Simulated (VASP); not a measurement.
Level of theory: PBE GGA, VASP's PBE PAW potentials (set 64) (plane waves; VASP).

VASP ran on this input.

**KPOINTS**
```
K-points
0
G
12 12 10
0 0 0
```

**INCAR**
```
# general
SYSTEM  = FePt
PREC    = Accurate
ENCUT   = 480   # plane-wave cut-off (eV)
LREAL   = .FALSE.   # projection in real space or not
LASPH   = .TRUE.   # aspherical one-centre terms

# electronic loop
EDIFF   = 1E-7   # SCF stop (eV)
NELM    = 100   # most electronic steps
ALGO    = Normal
LMAXMIX = 6   # l cut-off of mixed one-centre charges

# smearing
ISMEAR  = 1
SIGMA   = 0.1   # width (eV)

# functional
GGA     = PE   # PBE

# spin
ISPIN   = 2   # spin-polarised
MAGMOM  = 2.9 0.3

# ions
ISIF    = 2

# output
LWAVE   = .FALSE.
LCHARG  = .FALSE.
LORBIT  = 10
```

POSCAR:
```
FePt
1.0
  2.7279413155   0.0000000000   0.0000000000
  0.0000000000   2.7279413155   0.0000000000
  0.0000000000   0.0000000000   3.7570430167
Fe Pt
1 1
Cartesian
  0.0000000000   0.0000000000   0.0000000000
  1.3639706577   1.3889706577   1.8785215083
```

POTCAR, in this order: Fe Pt (PBE.64 set). Program: vasp_std.

Output of the run:

OSZICAR:
```
       N       E                     dE             d eps       ncg     rms          rms(c)
DAV:   1     0.881277464134E+02    0.88128E+02   -0.83839E+03 18264   0.124E+03
DAV:   2    -0.130154996923E+02   -0.10114E+03   -0.90381E+02 18032   0.247E+02
DAV:   3    -0.161628471250E+02   -0.31473E+01   -0.30565E+01 22408   0.527E+01
DAV:   4    -0.161955822552E+02   -0.32735E-01   -0.32684E-01 20225   0.461E+00
DAV:   5    -0.161964519338E+02   -0.86968E-03   -0.86966E-03 23845   0.851E-01    0.164E+01
DAV:   6    -0.175598647976E+02   -0.13634E+01   -0.14847E+01 19197   0.846E+01    0.248E+01
DAV:   7    -0.149045885764E+02    0.26553E+01   -0.97011E+00 22593   0.804E+01    0.882E+00
DAV:   8    -0.149001011054E+02    0.44875E-02   -0.47518E-01 20968   0.105E+01    0.425E+00
DAV:   9    -0.148118288681E+02    0.88272E-01   -0.12971E-01 25521   0.764E+00    0.182E+00
DAV:  10    -0.148007071488E+02    0.11122E-01   -0.43533E-02 26591   0.411E+00    0.738E-01
DAV:  11    -0.147997231072E+02    0.98404E-03   -0.36627E-03 26104   0.118E+00    0.291E-01
DAV:  12    -0.147994226953E+02    0.30041E-03   -0.41660E-04 25444   0.334E-01    0.764E-02
DAV:  13    -0.147994298817E+02   -0.71865E-05   -0.69797E-05 23733   0.180E-01    0.501E-02
DAV:  14    -0.147994239951E+02    0.58866E-05   -0.81777E-06 26411   0.681E-02    0.165E-02
DAV:  15    -0.147994247155E+02   -0.72036E-06   -0.30129E-06 24702   0.392E-02    0.471E-03
DAV:  16    -0.147994248189E+02   -0.10343E-06   -0.53585E-07 19493   0.128E-02    0.185E-03
DAV:  17    -0.147994248051E+02    0.13800E-07   -0.44905E-08 10692   0.250E-03
   1 F= -.14799425E+02 E0= -.14798865E+02  d E =-.167901E-02  mag=     3.3007
```

File OUTCAR:
```
------------------------ aborting loop because EDIFF is reached ----------------------------------------
  FORCE on cell =-STRESS in cart. coord.  units (eV):
  Direction    XX          YY          ZZ          XY          YZ          ZX
  --------------------------------------------------------------------------------------
  Total        0.0717379      0.0698210      0.0301710      0.0000000      0.0000000      0.0000000
  in kB        4.1109563      4.0011069      1.7289591      0.0000000      0.0000000      0.0000000
  external PRESSURE =       3.2803407 kB  Pullay stress =       0.0000000 kB
  volume of cell :       27.96
      direct lattice vectors                 reciprocal lattice vectors
     2.727941315  0.000000000  0.000000000     0.366576801  0.000000000  0.000000000
     0.000000000  2.727941315  0.000000000     0.000000000  0.366576801  0.000000000
     0.000000000  0.000000000  3.757043017     0.000000000  0.000000000  0.266166769
 POSITION                                       TOTAL-FORCE (eV/Angst)
 -----------------------------------------------------------------------------------
      0.00000      0.00000      0.00000         0.000000      0.096570      0.000000
      1.36397      1.38897      1.87852         0.000000     -0.096570      0.000000
 -----------------------------------------------------------------------------------
    total drift:                               -0.000000      0.000043     -0.000000
  FREE ENERGIE OF THE ION-ELECTRON SYSTEM (eV)
  ---------------------------------------------------
  free  energy   TOTEN  =       -14.7994248051 eV

  energy  without entropy=      -14.7977457916  energy(sigma->0) =      -14.79886513

 total charge

# of ion       s       p       d       tot
------------------------------------------
    1        0.405   0.442   6.112   6.958
    2        0.708   0.651   8.047   9.406
--------------------------------------------------
tot          1.113   1.093  14.159  16.365

 magnetization (x)

# of ion       s       p       d       tot
------------------------------------------
    1        0.005  -0.007   2.947   2.944
    2       -0.025  -0.066   0.427   0.335
--------------------------------------------------
tot         -0.021  -0.073   3.373   3.280
```
(Selected blocks of OUTCAR.)

The compound is FePt in the L1_0 structure. This cell was strained or had an atom moved on purpose.
